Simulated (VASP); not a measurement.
# CaCrSiH (P3m1) in VASP: single point with PBE

Aim: the single point of CaCrSiH with PBE.

Program: VASP 6.6.1. These are calculated values, not measurements. Logs are shortened: lines on timing, memory, paths and dates and some standing lists are left out, and cuts for length are marked.

### 1 Starting point

It takes space group P3m1 (No. 156, trigonal). The conventional cell has a = 3.982 Å, b = 3.982 Å, c = 4.635 Å, α = 90.00°, β = 90.00°, γ = 120.00°. H (site symmetry 3m) has 1 Cr at 1.71 Å as nearest neighbours. Around Si (site symmetry 3m) lie 3 Cr at 2.37 Å. Cr (site symmetry 3m) is surrounded by 1 H at 1.71 Å. Ca (site symmetry 3m) has 3 H at 2.32 to 2.33 Å as nearest neighbours.

The cell was built by a generator and needn't be a form met in nature.

### 2 Single point, PBE

INCAR

```
  ALGO = Fast
  EDIFF = 1E-6
  ENCUT = 520
  GGA = PE
  ISIF = 2
  ISMEAR = 1
  LASPH = True
  LCHARG = False
  LREAL = False
  LWAVE = False
  NBANDS = 22
  NELM = 100
  PREC = Accurate
  SIGMA = 0.0188
```

KPOINTS

```
k-points
0
Gamma
  7 7 6
```

POSCAR

```
CaCrSiH
1.0
    3.9816052500      0.0000000000      0.0000000000
   -1.9908026300      3.4481745700      0.0000000000
    0.0000000000      0.0000000000      4.6353276000
H Si Cr Ca
1 1 1 1
Direct
    0.6667000000      0.3333000000      0.9250000000
    0.3333000000      0.6667000000      0.4337000000
    0.6667000000      0.3333000000      0.5568000000
    0.0000000000      0.0000000000      0.0000000000
```

Potentials or basis: VASP PAW PBE potentials, release 64 (H, Si, Cr_pv, Ca_sv).

The run is started by

```console
$ cat potpaw_PBE.64/H/POTCAR potpaw_PBE.64/Si/POTCAR potpaw_PBE.64/Cr_pv/POTCAR potpaw_PBE.64/Ca_sv/POTCAR > POTCAR
$ mpirun -np 1 vasp_std > vasp.out
```

OUTCAR:

```text
EDIFF = 1E-6
   ENCUT = 520
   GGA = PE
   ISIF = 2
   ISMEAR = 1
   LASPH = True
   LREAL = False
   NELM = 100
   PREC = Accurate

 ion  position               nearest neighbor table
   1  0.667  0.333  0.925-   3 1.71
   2  0.333  0.667  0.434-   3 2.37   3 2.37   3 2.37   4 3.05   4 3.05   4 3.05
   3  0.667  0.333  0.557-   1 1.71   2 2.37   2 2.37   2 2.37   4 3.08   4 3.08   4 3.08
   4  0.000  0.000  0.000-   2 3.05   2 3.05   2 3.05   3 3.08   3 3.08   3 3.08

  LATTYP: Found a hexagonal cell.
 ALAT       =     3.9816052500
 C/A-ratio  =     1.1641856259

  Lattice vectors:

 A1 = (   3.9816052500,   0.0000000000,   0.0000000000)
 A2 = (  -1.9908026300,   3.4481745700,   0.0000000000)
 A3 = (   0.0000000000,   0.0000000000,   4.6353276000)

Analysis of symmetry for initial positions (statically):
=====================================================================
 Subroutine PRICEL returns:
 Original cell was already a primitive cell.

 Routine SETGRP: Setting up the symmetry group for a
 hexagonal supercell.

 Subroutine GETGRP returns: Found  2 space group operations
 (whereof  2 operations were pure point group operations)
 out of a pool of 24 trial point group operations.

The static configuration has the point symmetry C_1h.

Analysis of symmetry for dynamics (positions and initial velocities):
=====================================================================
 Subroutine PRICEL returns:
 Original cell was already a primitive cell.

 Routine SETGRP: Setting up the symmetry group for a
 hexagonal supercell.

 Subroutine GETGRP returns: Found  2 space group operations
 (whereof  2 operations were pure point group operations)
 out of a pool of 24 trial point group operations.

The dynamic configuration has the point symmetry C_1h.

 Subroutine INISYM returns: Found  2 space group operations
 (whereof  2 operations are pure point group operations),
 and found     1 'primitive' translations

----------------------------------------------------------------------------------------

                                     Primitive cell

  volume of cell :      63.6397

  direct lattice vectors                    reciprocal lattice vectors
     3.981605250  0.000000000  0.000000000     0.251154983  0.145004260  0.000000000
    -1.990802630  3.448174570  0.000000000     0.000000000  0.290008519  0.000000000
     0.000000000  0.000000000  4.635327600     0.000000000  0.000000000  0.215734482

  length of vectors
     3.981605250  3.981608089  4.635327600     0.290008726  0.290008519  0.215734482

  position of ions in fractional coordinates (direct lattice)
     0.666700000  0.333300000  0.925000000
     0.333300000  0.666700000  0.433700000
     0.666700000  0.333300000  0.556800000
     0.000000000  0.000000000  0.000000000

  ion indices of the primitive-cell ions
   primitive index   ion index
                 1           1
                 2           2
                 3           3
                 4           4

----------------------------------------------------------------------------------------

 KPOINTS: k-points

Automatic generation of k-mesh.
 Grid dimensions read from file:
 generate k-points for:    7    7    6

 Generating k-lattice:

  Cartesian coordinates                     Fractional coordinates (reciprocal lattice)
     0.035879283  0.020714894  0.000000000     0.142857143 -0.000000000  0.000000000
     0.000000000  0.041429788  0.000000000     0.000000000  0.142857143  0.000000000
     0.000000000  0.000000000  0.035955747     0.000000000  0.000000000  0.166666667

  Length of vectors
     0.041429818  0.041429788  0.035955747

  Shift w.r.t. Gamma in fractional coordinates (k-lattice)
     0.000000000  0.000000000  0.000000000

 Subroutine IBZKPT returns following result:
 ===========================================

 Found     88 irreducible k-points:

 Following reciprocal coordinates:
            Coordinates               Weight
  0.000000  0.000000  0.000000      1.000000
  0.142857  0.000000  0.000000      4.000000
 -0.142857  0.142857  0.000000      2.000000
  0.285714 -0.000000  0.000000      4.000000
 -0.285714  0.285714  0.000000      2.000000
  0.428571  0.000000  0.000000      4.000000
[... 16 lines left out ...]
  0.000000  0.285714  0.166667      4.000000
 -0.285714  0.285714  0.166667      2.000000
 [... further k-points ...]
   k-points           NKPTS =     88   k-points in BZ     NKDIM =     88   number of bands    NBANDS=     22
   number of dos      NEDOS =    301   number of ions     NIONS =      4
   total plane-waves  NPLWV =  32400
   dimension x,y,z NGX =    30 NGY =   30 NGZ =   36
   dimension x,y,z NGXF=    60 NGYF=   60 NGZF=   72
   ions per type =               1   1   1   1
   NGX,Y,Z   is equivalent  to a cutoff of  12.53, 12.53, 12.91 a.u.
   NGXF,Y,Z  is equivalent  to a cutoff of  25.05, 25.05, 25.82 a.u.
 SYSTEM =  unknown system
   PREC   = accura    normal or accurate (medium, high low for compatibility)
   ISTART =      0    job   : 0-new  1-cont  2-samecut
   ICHARG =      2    charge: 1-file 2-atom 10-const
   ISPIN  =      1    spin polarized calculation?
   LNONCOLLINEAR =      F non collinear calculations
   LSORBIT =      F    spin-orbit coupling
   LASPH  =      T    aspherical Exc in radial PAW
   ENCUT  =  520.0 eV  38.22 Ry    6.18 a.u.   7.40  7.40  8.62*2*pi/ulx,y,z
   NELM   =    100;   NELMIN=  2; NELMDL= -5     # of ELM steps
   EDIFF  = 0.1E-05   stopping-criterion for ELM
   LREAL  =      F    real-space projection
   EDIFFG = 0.1E-04   stopping-criterion for IOM
   NSW    =      0    number of steps for IOM
   IBRION =     -1    ionic relax: 0-MD 1-quasi-New 2-CG
   NFREE  =      0    steps in history (QN), initial steepest desc. (CG)
   ISIF   =      2    stress and relaxation
   ISYM   =      2    0-nonsym 1-usesym 2-fastsym
   POTIM  = 0.5000    time-step for ionic-motion
   TEBEG  =    0.0;   TEEND  =   0.0 temperature during run
   PSTRESS=    0.0 pullay stress
   NELECT =      27.0000    total number of electrons
   NUPDOWN=      -1.0000    fix difference up-down
   EMIN   =  10.00;   EMAX   =-10.00  energy-range for DOS
   EFERMI =   0.00;   METHOD = LEGACY
   ISMEAR =     1;   SIGMA  =   0.02  broadening in eV -4-tet -1-fermi 0-gaus
   EFERMI_NEDOS =   21; number of points for ismear=-14 and -15
   IALGO  =     68    algorithm
   IMIX   =      4    mixing-type and parameters
     AMIX     =   0.40;   BMIX     =  1.00
     AMIX_MAG =   1.60;   BMIX_MAG =  1.00
  volume/ion in A,a.u.               =      15.91       107.37
  Fermi-wavevector in a.u.,A,eV,Ry     =   1.230137  2.324622 20.588838  1.513237
  Thomas-Fermi vector in A             =   2.364997
   LORBIT       =      0    0 simple, 1 ext, 2 COOP (PROOUT), +10 PAW based schemes
   GGA     = PE    functional components
   LHFCALC =     F    Hartree Fock is set to
   AEXX    =    0.0000 exact exchange contribution
   IVDW    =     0    specifies the selected vdW correction
   LEPSILON=     F    determine dielectric tensor
   LRPA    =     F    only Hartree local field effects (RPA)
 non-spin polarized calculation
 RMM-DIIS sequential band-by-band and
 Methfessel and Paxton  Order N= 1 SIGMA  =   0.02
  energy-cutoff  :      520.00
  volume of cell :       63.64
 maximum number of plane-waves:      1739
 NGX is ok and might be reduce to    30
   NGX = 15   NGY = 15   NGZ = 17

 number of electron      27.0000007 magnetization

 Free energy of the ion-electron system (eV)
  ---------------------------------------------------
  ext. energy  EPLUGINS =         0.00000000
  ---------------------------------------------------
  free energy    TOTEN  =       -19.96439943 eV

  energy without entropy =      -19.96413355  energy(sigma->0) =      -19.96431080

 E-fermi :   5.0486     XC(G=0): -10.1314

 val. band max:        5.0335115479   @ k =  -0.4286   0.4286   0.0000
 cond. band min:       5.0519339719   @ k =  -0.2857  -0.1429   0.1667
 fundamental gap:      0.0184224240
 Fermi energy:         5.0486315647

 k-point     1 :       0.0000    0.0000    0.0000
  band No.  band energies     occupation
      1     -37.5017      2.00000
      2     -37.5005      2.00000
      3     -37.5005      2.00000
      4     -35.3077      2.00000
      5     -16.3419      2.00000
      6     -16.3237      2.00000
[... 14 lines left out ...]
     21      11.0362      0.00000
     22      11.3560      0.00000

 k-point     2 :       0.1429    0.0000    0.0000
  band No.  band energies     occupation
      1     -37.5018      2.00000
      2     -37.5015      2.00000
      3     -37.5008      2.00000
      4     -35.3060      2.00000
      5     -16.3482      2.00000
      6     -16.3387      2.00000
[... 14 lines left out ...]
     21      10.3777      0.00000
     22      10.4051      0.00000

 k-point     3 :      -0.1429    0.1429    0.0000
  band No.  band energies     occupation
      1     -37.5018      2.00000
      2     -37.5015      2.00000
      3     -37.5008      2.00000
      4     -35.3060      2.00000
      5     -16.3482      2.00000
      6     -16.3387      2.00000
[... 14 lines left out ...]
     21      10.3783      0.00000
     22      10.4053      0.00000

 k-point     4 :       0.2857   -0.0000    0.0000
  band No.  band energies     occupation
      1     -37.5046      2.00000
      2     -37.5015      2.00000
      3     -37.5011      2.00000
      4     -35.3020      2.00000
      5     -16.4025      2.00000
      6     -16.3398      2.00000
[... 14 lines left out ...]
     21       9.9211      0.00000
     22      10.3447      0.00000

 k-point     5 :      -0.2857    0.2857    0.0000
  band No.  band energies     occupation
      1     -37.5046      2.00000
      2     -37.5015      2.00000
      3     -37.5011      2.00000
      4     -35.3020      2.00000
      5     -16.4025      2.00000
      6     -16.3399      2.00000
[... 14 lines left out ...]
     21       9.9213      0.00000
     22      10.3443      0.00000

 k-point     6 :       0.4286    0.0000    0.0000
  band No.  band energies     occupation
      1     -37.5069      2.00000
      2     -37.5020      2.00000
      3     -37.5008      2.00000
      4     -35.2989      2.00000
      5     -16.4453      2.00000
      6     -16.3488      2.00000
[... 14 lines left out ...]
     21      10.1703      0.00000
     22      10.6120      0.00000

 k-point     7 :      -0.4286    0.4286    0.0000
  band No.  band energies     occupation
      1     -37.5069      2.00000
      2     -37.5020      2.00000
      3     -37.5008      2.00000
      4     -35.2989      2.00000
      5     -16.4453      2.00000
      6     -16.3488      2.00000
[... 324 lines left out ...]
      6     -16.3439      2.00000
[... 14 lines left out ...]
     21      10.2070      0.00000
     22      10.7239      0.00000

 k-point    21 :       0.1429   -0.1429    0.1667
  band No.  band energies     occupation
      1     -37.5018      2.00000
      2     -37.5017      2.00000
      3     -37.5008      2.00000
      4     -35.3056      2.00000
      5     -16.3479      2.00000
      6     -16.3444      2.00000
[... 14 lines left out ...]
     21       9.7716      0.00000
     22      11.0093      0.00000

 k-point    22 :       0.2857   -0.0000    0.1667
  band No.  band energies     occupation
      1     -37.5046      2.00000
      2     -37.5014      2.00000
      3     -37.5013      2.00000
      4     -35.3018      2.00000
      5     -16.4017      2.00000
      6     -16.3396      2.00000
[... 14 lines left out ...]
     21      10.1687      0.00000
     22      10.9145      0.00000

 k-point    23 :       0.0000    0.2857    0.1667
  band No.  band energies     occupation
      1     -37.5045      2.00000
      2     -37.5015      2.00000
      3     -37.5013      2.00000
      4     -35.3018      2.00000
      5     -16.4015      2.00000
      6     -16.3397      2.00000
[... 14 lines left out ...]
     21      10.4724      0.00000
     22      10.7247      0.00000

 k-point    24 :      -0.2857    0.2857    0.1667
  band No.  band energies     occupation
      1     -37.5046      2.00000
      2     -37.5014      2.00000
      3     -37.5013      2.00000
      4     -35.3018      2.00000
      5     -16.4017      2.00000
      6     -16.3396      2.00000
[... 14 lines left out ...]
     21      10.1687      0.00000
     22      10.9137      0.00000

 [... further k-points ...]
[... 5 lines left out ...]
  --------------------------------------------------------------------------------------
  -------------------------------------------------------------------------------------
  Total       -0.1839295     -0.1793729      0.4763180      0.0039464      0.0002017     -0.0003494
  in kB       -4.6305658     -4.5158512     11.9916696      0.0993533      0.0050783     -0.0087974
  external PRESSURE =       0.9484175 kB  Pullay stress =       0.0000000 kB

 VOLUME and BASIS-vectors are now :
 -----------------------------------------------------------------------------
  energy-cutoff  :      520.00
  volume of cell :       63.64
      direct lattice vectors                 reciprocal lattice vectors
     3.981605250  0.000000000  0.000000000     0.251154983  0.145004260  0.000000000
    -1.990802630  3.448174570  0.000000000     0.000000000  0.290008519  0.000000000
     0.000000000  0.000000000  4.635327600     0.000000000  0.000000000  0.215734482

 POSITION                                       TOTAL-FORCE (eV/Angst)
 -----------------------------------------------------------------------------------
      1.99100      1.14928      4.28768        -0.000183      0.000106     -0.285055
     -0.00020      2.29890      2.01034         0.002318     -0.001338      0.726466
      1.99100      1.14928      2.58095        -0.002457      0.001419     -0.552100
      0.00000      0.00000      0.00000         0.000322     -0.000186      0.110689
 -----------------------------------------------------------------------------------
    total drift:                               -0.000057      0.000009      0.000066

  FREE ENERGIE OF THE ION-ELECTRON SYSTEM (eV)
  ---------------------------------------------------
  free  energy   TOTEN  =       -19.9643994315 eV

  energy  without entropy=      -19.9641335475  energy(sigma->0) =      -19.96431080
```

Wall time 2.3 min (1 thread of AMD EPYC 7R13 (Zen 3), shared host); peak memory 0.25 GiB.

What came out:

| Property | Result |
| --- | --- |
| Free energy | -19.9644 eV |
| Pressure | 0.1 GPa |
| Largest force | 0.726 eV/Å |
| Band gap on the k mesh | none (metal or under the smearing width) |

Forces in eV/Å, atoms in the order of the input:
```
H    0.000  0.000 -0.285
Si   0.002 -0.001  0.726
Cr  -0.002  0.001 -0.552
Ca   0.000  0.000  0.111
```
